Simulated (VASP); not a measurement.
Method: PBEsol GGA, VASP's PBE PAW potentials (set 64) (plane waves; VASP).

A VASP calculation is set up with these files.

File POSCAR:
```
Na3SbSe4
6.4873180
 -0.5773503010   0.5773503010   0.5773503010
  0.5773503010  -0.5773503010   0.5773503010
  0.5773503010   0.5773503010  -0.5773503010
Na Sb Se
3 1 4
Cart
  0.0000000000   0.5773503010   0.0000000000
  0.5773503010   0.0000000000   0.0000000000
  0.0000000000   0.0000000000   0.5773503010
  0.0000000000   0.0000000000   0.0000000000
  0.2218064386   0.2218064386  -0.2218064386
  0.2218064386  -0.2218064386   0.2218064386
  0.3555438624   0.3555438624   0.3555438624
 -0.2218064386   0.2218064386   0.2218064386
```

INCAR:
```
ALGO = Normal
EDIFF = 1E-6
ENCUT = 300
GGA = PS
ISIF = 2
ISMEAR = 0
LASPH = T
LCHARG = F
LMAXMIX = 4
LREAL = F
LWAVE = F
NELM = 100
PREC = Accurate
SIGMA = 0.01
SYSTEM = Na3SbSe4
```

### KPOINTS
```
Automatic mesh
0
Gamma
4 4 4
0 0 0
```

POTCAR, in this order: Na_pv Sb Se (PBE.64 set). Program: vasp_std.

The run wrote:

**OSZICAR**
```
       N       E                     dE             d eps       ncg     rms          rms(c)
DAV:   1     0.338394175239E+03    0.33839E+03   -0.17256E+04   520   0.107E+03
DAV:   2     0.317341715448E+01   -0.33522E+03   -0.32591E+03   592   0.308E+02
DAV:   3    -0.298845813854E+02   -0.33058E+02   -0.32805E+02   578   0.107E+02
DAV:   4    -0.308490538018E+02   -0.96447E+00   -0.96144E+00   560   0.192E+01
DAV:   5    -0.308781356248E+02   -0.29082E-01   -0.29072E-01   598   0.315E+00    0.720E+00
DAV:   6    -0.298941976861E+02    0.98394E+00   -0.16375E+00   534   0.542E+00    0.487E+00
DAV:   7    -0.297859559114E+02    0.10824E+00   -0.60921E-01   568   0.325E+00    0.146E+00
DAV:   8    -0.297780361213E+02    0.79198E-02   -0.33172E-02   540   0.998E-01    0.655E-01
DAV:   9    -0.297780611811E+02   -0.25060E-04   -0.94984E-03   580   0.568E-01    0.214E-01
DAV:  10    -0.297779204486E+02    0.14073E-03   -0.43285E-04   572   0.115E-01    0.894E-02
DAV:  11    -0.297779801078E+02   -0.59659E-04   -0.25399E-04   546   0.885E-02    0.185E-02
DAV:  12    -0.297779764639E+02    0.36439E-05   -0.27322E-05   512   0.282E-02    0.191E-02
DAV:  13    -0.297779759103E+02    0.55359E-06   -0.31467E-06   482   0.894E-03
   1 F= -.29777976E+02 E0= -.29777976E+02  d E =-.372779E-12
```

**OUTCAR**
```
------------------------ aborting loop because EDIFF is reached ----------------------------------------
  FORCE on cell =-STRESS in cart. coord.  units (eV):
  Direction    XX          YY          ZZ          XY          YZ          ZX
  --------------------------------------------------------------------------------------
  Total       -0.3424838     -0.3424838     -0.3424838      0.0000000      0.0000000     -0.0000000
  in kB       -2.6108194     -2.6108194     -2.6108194      0.0000000      0.0000000     -0.0000000
  external PRESSURE =      -2.6108194 kB  Pullay stress =       0.0000000 kB
  volume of cell :      210.17
      direct lattice vectors                 reciprocal lattice vectors
    -3.745455000  3.745455000  3.745455000     0.000000000  0.133495129  0.133495129
     3.745455000 -3.745455000  3.745455000     0.133495129  0.000000000  0.133495129
     3.745455000  3.745455000 -3.745455000     0.133495129  0.133495129  0.000000000
 POSITION                                       TOTAL-FORCE (eV/Angst)
 -----------------------------------------------------------------------------------
      0.00000      3.74546      0.00000         0.000000     -0.000000     -0.000000
      3.74546      0.00000      0.00000         0.000000     -0.000000      0.000000
      0.00000      0.00000      3.74546         0.000000     -0.000000      0.000000
      0.00000      0.00000      0.00000         0.000000     -0.000000      0.000000
      1.43893      1.43893     -1.43893         0.098626      0.098626     -0.098626
      1.43893     -1.43893      1.43893         0.098626     -0.098626      0.098626
      2.30653      2.30653      2.30653        -0.098626     -0.098626     -0.098626
     -1.43893      1.43893      1.43893        -0.098626      0.098626      0.098626
 -----------------------------------------------------------------------------------
    total drift:                                0.000017      0.000017      0.000021
  FREE ENERGIE OF THE ION-ELECTRON SYSTEM (eV)
  ---------------------------------------------------
  free  energy   TOTEN  =       -29.7779759103 eV

  energy  without entropy=      -29.7779759103  energy(sigma->0) =      -29.77797591
```
(Selected blocks of OUTCAR.)

At this cut-off the stress carries a Pulay error, which pulls relaxed volumes low.

The structure comes from a computed database's Na3SbSe4 entry (I-43m); how it stands against other phases isn't given here. The cell was not relaxed at this level.
